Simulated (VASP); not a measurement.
Level of theory: PBEsol GGA, VASP's PBE PAW potentials (set 64) (plane waves; VASP). For the alloy's cell: Run with 520 eV cut-off, 5×9×5 Γ-centred mesh, tetrahedra with Blöchl corrections, potentials Ga_d N Al.

```tsv
end member	E (eV/atom)	V (Å³/atom)	gap (eV)
AlN (wurtzite)	-7.8281	10.46	4.11
GaN (wurtzite)	-6.5671	11.36	1.91
```

An ordered cell with a fraction 0.50 of the second end member relaxes to

```xyz
8
Lattice="3.1438 -5.4477 0.0000 1.5730 2.7244 0.0000 0.0000 0.0000 5.0926" Properties=species:S:1:pos:R:3 pbc="T T T"
Ga     1.5817    -0.9132     2.5563
Ga     1.5631     0.9138     0.0100
N      1.6050    -0.9267     4.5049
N      1.5398     0.9273     1.9586
N      3.1083    -3.6109     4.4605
N      3.1803    -1.8362     1.9142
Al     3.1334    -3.6254     2.5542
Al     3.1552    -1.8217     0.0079
```

Q: Estimate the mixing energy, the deviation from a linear volume and the gap.

A: Its energy is -7.1926 eV/atom, so the mixing energy is 5 meV/atom. The volume of 10.91 Å³/atom lies -0.0 % from the linear mean. The gap is 2.90 eV against a linear mean of 3.01 eV, a bowing parameter of 0.5 eV for this ordering.
